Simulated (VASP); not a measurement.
OSZICAR of a VASP run on Cu2LiP2 (space group I4/mmm):

### OSZICAR
```
       N       E                     dE             d eps       ncg     rms          rms(c)
DAV:   1     0.242013772081E+03    0.24201E+03   -0.15079E+04  4284   0.210E+03
DAV:   2     0.164240740105E+01   -0.24037E+03   -0.23508E+03  4284   0.382E+02
DAV:   3    -0.195285328350E+02   -0.21171E+02   -0.20665E+02  5567   0.136E+02
DAV:   4    -0.209158720362E+02   -0.13873E+01   -0.13801E+01  7851   0.302E+01
DAV:   5    -0.209454556967E+02   -0.29584E-01   -0.29565E-01  5817   0.395E+00    0.126E+01
DAV:   6    -0.204831625655E+02    0.46229E+00   -0.30852E+01  5383   0.160E+02    0.850E+00
DAV:   7    -0.190765291458E+02    0.14066E+01   -0.79525E+00  5433   0.831E+01    0.389E+00
DAV:   8    -0.191003662212E+02   -0.23837E-01   -0.88115E-01  6994   0.166E+01    0.198E+00
DAV:   9    -0.190738651760E+02    0.26501E-01   -0.14967E-01  6684   0.107E+01    0.375E-01
DAV:  10    -0.190747059833E+02   -0.84081E-03   -0.92866E-03  5731   0.815E-01    0.216E-01
DAV:  11    -0.190748039430E+02   -0.97960E-04   -0.18406E-03  7027   0.115E+00    0.116E-01
DAV:  12    -0.190746976074E+02    0.10634E-03   -0.49969E-04  6892   0.545E-01    0.508E-02
DAV:  13    -0.190746979306E+02   -0.32327E-06   -0.43028E-05  7168   0.625E-02    0.289E-02
DAV:  14    -0.190746964490E+02    0.14816E-05   -0.60005E-06  5704   0.600E-02    0.985E-03
DAV:  15    -0.190746963568E+02    0.92261E-07   -0.19890E-06  3745   0.109E-02
   1 F= -.19074696E+02 E0= -.19074711E+02  d E =0.453890E-04
```

Problem. Which electronic solver shows in the log?

Solution. It is blocked Davidson (ALGO = Normal, or the opening steps of other solvers). The INCAR had ALGO = Normal.

Problem. Can the final energy be trusted as converged?

Solution. Self-consistency was reached. It stopped with EDIFF = 1E-6, NELM = 100 (PBE GGA + U (Dudarev), plane waves, VASP's PBE PAW potentials (set 64)).

The structure comes from a computed database's Cu2LiP2 entry (I4/mmm); how it stands against other phases isn't given here. The cell was not relaxed at this level. The run is one of a series of settings (LDAU = .TRUE., LDAUJ = 0 0 0, LDAUL = -1 2 -1, LDAUTYPE = 2, LDAUU = 0 4.0 0 against the base run), some of them coarse on purpose. The electron count is odd and the run is not spin-polarised, which forces a metal.
